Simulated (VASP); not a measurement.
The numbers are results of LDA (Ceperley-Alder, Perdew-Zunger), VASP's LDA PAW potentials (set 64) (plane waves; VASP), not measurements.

A VASP calculation is set up with these files.

**INCAR**
```
# general
SYSTEM =TiCo
PREC   =Accurate
ENCUT  =500
LREAL  =.FALSE.
LASPH  =.TRUE.

# electronic loop
EDIFF  =1E-6
NELM   =100
ALGO   =Normal
LMAXMIX=4

# smearing
ISMEAR =1
SIGMA  =0.1

# ions
IBRION =2
NSW    =40
ISIF   =3
EDIFFG =-0.02
PSTRESS=200

# output
LWAVE  =.FALSE.
LCHARG =.FALSE.
```

POSCAR:
```
TiCo
1
    2.8583347769     0.0000000000     0.0000000000
    0.0000000000     2.8583347769     0.0000000000
    0.0000000000     0.0000000000     2.8583347769
Ti Co
1 1
Direct
  0.0000000000   0.0000000000   0.0000000000
  0.5000000000   0.5000000000   0.5000000000
```

KPOINTS:
```
Automatic mesh
0
Gamma
13 13 13
0 0 0
```

POTCAR, in this order: Ti_sv Co (LDA.64 set). Program: vasp_std.

Energy and stress use the plane-wave basis of the starting cell.

Question: Estimate the energy per atom (σ→0), volume per atom, band gap (on the k-mesh).

Answer: 
```yaml
energy per atom (σ→0): -843.8 kJ/mol of atoms
band gap (on the k-mesh): none (metal, semimetal or under 0.01 eV)
volume_per_atom: 11.26 Å³/atom
```

File OSZICAR:
```
...
DAV:   6    -0.174838013153E+02   -0.15881E-02   -0.57829E-03  2716   0.804E-01    0.114E+00
DAV:   7    -0.174893988343E+02   -0.55975E-02   -0.26969E-02  3098   0.191E+00    0.341E-01
DAV:   8    -0.174894161391E+02   -0.17305E-04   -0.12631E-02  3610   0.728E-01    0.985E-02
DAV:   9    -0.174895202707E+02   -0.10413E-03   -0.28367E-04  2508   0.203E-01    0.961E-02
DAV:  10    -0.174894547227E+02    0.65548E-04   -0.15117E-04  2982   0.112E-01    0.215E-02
DAV:  11    -0.174894521753E+02    0.25474E-05   -0.26892E-05  3344   0.408E-02    0.638E-03
DAV:  12    -0.174894518519E+02    0.32340E-06   -0.20998E-06  1850   0.138E-02
   3 F= -.14678900E+02 E0= -.14679223E+02  d E =-.277379E-01
```

The compound is TiCo in the CsCl type structure. This run relaxes it under an external pressure of 20 GPa. Symmetry was kept, so distortions that lower it aren't found. The run is not spin-polarised, so no magnetic state was tried. The electron count is odd and the run is not spin-polarised, which forces a metal.
